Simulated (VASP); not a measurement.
Computed with G0W0 on PBE orbitals, VASP's PBE PAW potentials (set 64) (plane waves; VASP).

A VASP calculation is set up with these files.

POSCAR:
```
SrS
4.2567830
  0.0000000000   0.7071067517   0.7071067517
  0.7071067517   0.0000000000   0.7071067517
  0.7071067517   0.7071067517   0.0000000000
Sr S
1 1
Cart
  0.0000000000   0.0000000000   0.0000000000
  0.7071067517   0.7071067517   0.7071067517
```

KPOINTS:
```
Automatic mesh
0
Gamma
4 4 4
0 0 0
```

### INCAR
```
SYSTEM = SrS
PREC = Normal
ENCUT = 500
ALGO = EVGW0
LREAL = .FALSE.
LASPH = .TRUE.
ISMEAR = 0
SIGMA = 0.01
GGA = PE
LWAVE = .FALSE.
LCHARG = .FALSE.
NELMGW = 1
NBANDS = 160
NOMEGA = 64
ENCUTGW = 200
NBANDSGW = 16
LSPECTRALGW = .TRUE.
```

POTCAR, in this order: Sr_sv_GW S_GW (PBE.64 set). Program: vasp_std. Read from the step before: WAVECAR, WAVEDER.

Output

**OSZICAR**
```
energies w=
    0.000    0.000    0.867    0.000    1.733    0.000    2.594    0.000
    3.450    0.000    4.299    0.000    5.139    0.000    5.969    0.000
    6.790    0.000    7.599    0.000    8.398    0.000    9.185    0.000
    9.962    0.000   10.728    0.000   11.484    0.000   12.232    0.000
   12.972    0.000   13.705    0.000   14.433    0.000   15.156    0.000
   15.877    0.000   16.596    0.000   17.315    0.000   18.036    0.000
   18.760    0.000   19.490    0.000   20.227    0.000   20.973    0.000
   21.731    0.000   22.503    0.000   23.291    0.000   24.099    0.000
   24.929    0.000   25.785    0.000   26.671    0.000   27.590    0.000
   28.549    0.000   29.551    0.000   30.603    0.000   31.713    0.000
   32.888    0.000   34.137    0.000   35.471    0.000   36.905    0.000
   38.451    0.000   40.130    0.000   41.962    0.000   43.975    0.000
   46.200    0.000   48.678    0.000   51.461    0.000   54.613    0.000
   58.218    0.000   62.385    0.000   67.261    0.000   73.048    0.000
   80.029    0.000   88.617    0.000   99.435    0.000  113.471    0.000
  132.391    0.000  159.243    0.000  200.259    0.000  270.497    0.000
NQ=   1    0.0000    0.0000    0.0000,
 performed        196000 updates of chi_q(r,r)
NQ=   2    0.2500    0.0000    0.0000,
 performed        576000 updates of chi_q(r,r)
NQ=   3    0.5000    0.0000    0.0000,
 performed        864000 updates of chi_q(r,r)
NQ=   4    0.2500    0.2500    0.0000,
 performed       1209000 updates of chi_q(r,r)
NQ=   5    0.5000    0.2500    0.0000,
 performed       1671000 updates of chi_q(r,r)
NQ=   6   -0.2500    0.2500    0.0000,
 performed       2082000 updates of chi_q(r,r)
NQ=   7    0.5000    0.5000    0.0000,
 performed       2350000 updates of chi_q(r,r)
NQ=   8   -0.2500    0.5000    0.2500,
 performed       2700000 updates of chi_q(r,r)
 resolving degeneracies of screened two electron integrals
```

### OUTCAR
```


 k-point   1 :       0.0000    0.0000    0.0000
  band No.  KS-energies  QP-energies   sigma(KS)   V_xc(KS)     V^pw_x(r,r')   Z            occupation Imag(sigma)

      1     -30.5770     -31.7999     -19.4725     -17.4583     -28.9678       0.6071       2.0000       0.8874
      2     -12.5271     -14.5131     -19.2638     -16.6366     -23.1028       0.7559       2.0000       0.2391
      3     -12.5271     -14.5131     -19.2638     -16.6366     -23.1028       0.7559       2.0000       0.2391
      4     -12.5271     -14.5131     -19.2638     -16.6366     -23.1028       0.7559       2.0000       0.2391
      5      -7.9550      -8.8973     -14.5593     -13.1902     -21.0162       0.6882       2.0000       1.2746
      6       2.8440       1.8250     -14.2644     -12.9190     -15.9981       0.7574       2.0000       0.1090
      7       2.8440       1.8250     -14.2644     -12.9190     -15.9981       0.7574       2.0000       0.1090
      8       2.8440       1.8250     -14.2644     -12.9190     -15.9981       0.7574       2.0000       0.1090
      9       6.5165       6.8571      -8.2081      -8.6345      -4.4436       0.7986       0.0000      -0.1065
     10       7.2733       8.0014      -8.6435      -9.5607      -4.6868       0.7938       0.0000      -0.1193
     11       7.2733       8.0014      -8.6435      -9.5607      -4.6868       0.7938       0.0000      -0.1193
     12       7.2733       8.0014      -8.6435      -9.5607      -4.6868       0.7938       0.0000      -0.1193
     13       8.1540       9.0942      -9.8352     -11.0212      -5.9205       0.7928       0.0000      -0.1115
     14       8.1540       9.0942      -9.8352     -11.0212      -5.9205       0.7928       0.0000      -0.1115
     15      12.6020      12.5562      -6.0815      -6.0243      -1.4094       0.8010       0.0000      -0.4575
     16      17.7769      19.1067     -11.2008     -12.9605      -5.5748       0.7557       0.0000      -0.6097

 k-point   2 :       0.2500    0.0000    0.0000
  band No.  KS-energies  QP-energies   sigma(KS)   V_xc(KS)     V^pw_x(r,r')   Z            occupation Imag(sigma)

      1     -30.5678     -31.7933     -19.4796     -17.4694     -28.9742       0.6096       2.0000       0.8894
      2     -12.7346     -14.6115     -18.8453     -16.2964     -22.9448       0.7363       2.0000       0.3249
      3     -12.5386     -14.5191     -19.2448     -16.6206     -23.0824       0.7547       2.0000       0.2333
      4     -12.5386     -14.5191     -19.2448     -16.6206     -23.0824       0.7547       2.0000       0.2333
      5      -7.5563      -8.5163     -15.0644     -13.7014     -21.2511       0.7043       2.0000       1.1806
      6       1.3517       0.2484     -12.8901     -11.4163     -14.8526       0.7486       2.0000       0.1401
      7       2.2351       1.2071     -13.7815     -12.4176     -15.6093       0.7537       2.0000       0.1198
      8       2.2351       1.2071     -13.7815     -12.4176     -15.6093       0.7537       2.0000       0.1198
      9       7.2604       7.7758      -8.1804      -8.8293      -4.3152       0.7944       0.0000      -0.1189
     10       8.2085       9.0004      -8.9282      -9.9369      -4.7618       0.7850       0.0000      -0.1356
     11       8.2085       9.0004      -8.9282      -9.9369      -4.7618       0.7850       0.0000      -0.1356
     12       8.6645       9.1775      -9.5048     -10.1674      -5.4307       0.7743       0.0000      -0.1394
     13       9.7104      10.6962     -10.4144     -11.6822      -6.2106       0.7776       0.0000      -0.1363
     14       9.7104      10.6962     -10.4144     -11.6822      -6.2106       0.7776       0.0000      -0.1363
     15      14.0238      14.7872      -8.9180      -9.9039      -3.9345       0.7742       0.0000      -0.4034
     16      15.2709      16.2100      -9.8441     -11.0683      -4.6856       0.7671       0.0000      -0.4369

 k-point   3 :       0.5000    0.0000    0.0000
  band No.  KS-energies  QP-energies   sigma(KS)   V_xc(KS)     V^pw_x(r,r')   Z            occupation Imag(sigma)

      1     -30.5586     -31.7887     -19.4865     -17.4806     -28.9807       0.6133       2.0000       0.8913
      2     -12.9201     -14.7282     -18.5203     -16.0329     -22.8231       0.7269       2.0000       0.3956
      3     -12.5501     -14.5240     -19.2269     -16.6049     -23.0620       0.7528       2.0000       0.2274
      4     -12.5501     -14.5240     -19.2269     -16.6049     -23.0620       0.7528       2.0000       0.2274
      5      -7.1542      -8.1055     -15.5240     -14.1936     -21.4902       0.7151       2.0000       1.0866
      6       0.3332      -0.8484     -12.3394     -10.7383     -14.6797       0.7380       2.0000       0.1871
      7       1.7778       0.7258     -13.5511     -12.1441     -15.5222       0.7477       2.0000       0.1330
      8       1.7778       0.7258     -13.5511     -12.1441     -15.5222       0.7477       2.0000       0.1330
      9       8.2142       8.5176      -7.7085      -8.0916      -3.9305       0.7921       0.0000      -0.1271
     10       9.2812      10.0854      -9.8284     -10.8788      -5.3324       0.7657       0.0000      -0.1753
     11       9.9302      10.9462      -9.8355     -11.1619      -5.1237       0.7660       0.0000      -0.1872
     12       9.9302      10.9462      -9.8355     -11.1619      -5.1237       0.7660       0.0000      -0.1872
     13      11.8296      12.3906      -8.5054      -9.2254      -4.1688       0.7793       0.0000      -0.2085
     14      11.8296      12.3906      -8.5054      -9.2254      -4.1688       0.7793       0.0000      -0.2085
     15      12.4838      13.7517     -11.7772     -13.4770      -6.7604       0.7459       0.0000      -0.2333
     16      12.4838      13.7517     -11.7772     -13.4770      -6.7604       0.7459       0.0000      -0.2333

 k-point   4 :       0.2500    0.2500    0.0000
  band No.  KS-energies  QP-energies   sigma(KS)   V_xc(KS)     V^pw_x(r,r')   Z            occupation Imag(sigma)

      1     -30.5649     -31.7923     -19.4827     -17.4730     -28.9762       0.6107       2.0000       0.8902
      2     -12.6978     -14.5999     -18.9281     -16.3531     -22.9535       0.7387       2.0000       0.2953
      3     -12.5752     -14.5574     -19.2052     -16.5697     -23.0599       0.7521       2.0000       0.2470
      4     -12.5752     -14.5574     -19.2052     -16.5697     -23.0599       0.7521       2.0000       0.2470
      5      -7.5949      -8.5328     -14.9894     -13.6452     -21.2374       0.6978       2.0000       1.1922
      6       1.2237       0.1064     -13.0543     -11.5557     -15.1571       0.7455       2.0000       0.1494
      7       2.5080       1.4629     -13.9939     -12.6084     -15.7922       0.7544       2.0000       0.1140
      8       2.5080       1.4629     -13.9939     -12.6084     -15.7922       0.7544       2.0000       0.1140
      9       6.0867       6.6242      -8.0608      -8.7331      -4.3670       0.7996       0.0000      -0.1073
     10       7.8611       8.4029      -8.8563      -9.5425      -4.8932       0.7896       0.0000      -0.1182
     11       8.6608       9.6670     -10.0421     -11.3158      -6.0098       0.7899       0.0000      -0.1175
     12       9.2904      10.1834      -9.4722     -10.6238      -5.0639       0.7754       0.0000      -0.1601
     13       9.2904      10.1834      -9.4722     -10.6238      -5.0639       0.7754       0.0000      -0.1601
     14      11.5083      12.3073     -10.2882     -11.3428      -5.6777       0.7576       0.0000      -0.2214
     15      13.9822      14.9150     -10.2528     -11.4887      -5.1780       0.7547       0.0000      -0.3115
     16      14.7400      15.6323      -9.4788     -10.6317      -4.4954       0.7739       0.0000      -0.3937

 k-point   5 :       0.5000    0.2500    0.0000
  band No.  KS-energies  QP-energies   sigma(KS)   V_xc(KS)     V^pw_x(r,r')   Z            occupation Imag(sigma)

      1     -30.5558     -31.7935     -19.4906     -17.4840     -28.9826       0.6168       2.0000       0.8924
      2     -12.8077     -14.6988     -18.7778     -16.2055     -22.8838       0.7351       2.0000       0.3324
      3     -12.6303     -14.6051     -19.1233     -16.4852     -23.0004       0.7486       2.0000       0.2534
      4     -12.5869     -14.5646     -19.1875     -16.5535     -23.0412       0.7508       2.0000       0.2415
      5      -7.3820      -8.3134     -15.1955     -13.8799     -21.3556       0.7079       2.0000       1.1463
      6       1.0267      -0.1307     -12.8676     -11.3157     -15.0244       0.7458       2.0000       0.1544
      7       1.7707       0.6834     -13.4789     -12.0281     -15.4521       0.7495       2.0000       0.1308
      8       2.0633       1.0029     -13.7720     -12.3621     -15.6876       0.7521       2.0000       0.1247
      9       6.7514       7.2924      -8.4204      -9.1017      -4.6535       0.7941       0.0000      -0.1138
     10       9.4265      10.0624      -9.2589     -10.0813      -4.9581       0.7732       0.0000      -0.1642
     11      10.2980      11.3583     -10.4839     -11.8511      -6.1150       0.7755       0.0000      -0.1501
     12      10.3273      11.2427      -9.6429     -10.8326      -5.0252       0.7694       0.0000      -0.1827
     13      10.3875      11.4850     -10.0029     -11.4386      -5.2551       0.7644       0.0000      -0.1931
     14      10.9276      11.6813      -9.4298     -10.4017      -5.0426       0.7754       0.0000      -0.1666
     15      12.2609      13.2410     -10.4146     -11.7059      -5.5990       0.7590       0.0000      -0.2503
     16      13.6066      14.2489      -8.9239      -9.7523      -4.1439       0.7754       0.0000      -0.3321

 k-point   6 :      -0.2500    0.2500    0.0000
  band No.  KS-energies  QP-energies   sigma(KS)   V_xc(KS)     V^pw_x(r,r')   Z            occupation Imag(sigma)

      1     -30.5587     -31.7875     -19.4874     -17.4804     -28.9806       0.6123       2.0000       0.8915
      2     -12.8047     -14.6603     -18.7254     -16.1969     -22.8923       0.7339       2.0000       0.3447
      3     -12.6366     -14.6134     -19.1251     -16.4787     -23.0014       0.7470       2.0000       0.2590
      4     -12.5505     -14.5233     -19.2274     -16.6039     -23.0636       0.7520       2.0000       0.2278
      5      -7.3306      -8.2794     -15.2991     -13.9695     -21.3911       0.7136       2.0000       1.1296
...
```
(Selected blocks of OUTCAR.)

The mesh is coarse and the basis finite, so the quasiparticle values are not converged.

The compound is SrS in the rock salt structure. The cell was not relaxed at this level. The k-mesh is coarse (spacing up to 0.45 per Å, 2π included), so the numbers may not be converged in it.
